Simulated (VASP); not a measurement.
CdF2 (fluorite): the cohesive energy from VASP (plane waves, PAW) at several levels of theory. Atoms are spin-polarised in a large box without symmetry, with the spin fixed by Hund's rule, and may not be in the lowest state of each functional; no zero-point energy is added.

```
level   cohesive energy (eV/atom)  error against measurement
------  -------------------------  -------------------------
LDA                          3.99                    +18.3 %
PBE                          3.17                     -5.9 %
PBEsol                       3.45                     +2.4 %
SCAN                         3.33                     -1.1 %
r2SCAN                       3.39                     +0.7 %
```

Measured: 3.37 eV/atom at 0 K (as given by CRC Handbook of Chemistry and Physics, Standard Thermodynamic Properties of Chemical Substances; atomisation enthalpy at 298 K (3.354) less the gas atoms' H298-H0 (0.066), plus the solid's thermal (0.044) and zero-point (0.041) energy from a Debye model with theta = 422 K fitted to S(298) = 77.4 J/(mol K); atoms in their measured spin-orbit ground levels; the uncertainty is an estimate of this correction alone).

The cell of the LDA run:

```
CdF2
1.0
    0.00000     2.65991     2.65991
    2.65991     0.00000     2.65991
    2.65991     2.65991     0.00000
Cd F
1 2
Direct
  0.00000   0.00000   0.00000
  0.25000   0.25000   0.25000
  0.75000   0.75000   0.75000
```

Only levels that ran to the end are used. Left out are those held back, those with too coarse a band path, GW runs whose mesh misses a band edge, hybrids' fits of cells that aren't cubic and levels without matching references; a question may draw on a part of the rest.
